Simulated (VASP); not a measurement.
**CdO (relaxed from the rock salt structure, space group Fm-3m): computed properties**

Level of theory: r2SCAN meta-GGA, VASP's PBE PAW potentials (set 64) (plane waves; VASP 6.6.1).

| Quantity | Result |
|---|---|
| space group | Fm-3m (225) |
| cell | a = 4.7244 Å, b = 4.7244 Å, c = 4.7244 Å, α = 90.00°, β = 90.00°, γ = 90.00° |
| volume per atom | 13.18 Å³/atom |
| band gap (over mesh and band path) | 0.04 eV |
| smallest direct gap (over mesh and band path) | 1.33 eV |
| band-edge character | indirect, L to Γ |
| density | 8.09 g/cm³ |

Space group Fm-3m (No. 225); a = 4.724 Å, b = 4.724 Å, c = 4.724 Å, α = 90.00°, β = 90.00°, γ = 90.00°

```tsv
atom	site	symmetry	x	y	z
Cd	4a	m-3m	0.0000	0.0000	0.0000
O	4b	m-3m	0.5000	0.5000	0.5000
```
(The calculation used a cell of 2 atoms; values per cell refer to that cell.)

The structure was generated: CdO was put into the rock salt type (Fm-3m), which need not be its known phase. It was relaxed first, which changed the volume by +13 %. Symmetry was kept, so distortions that lower it aren't found.
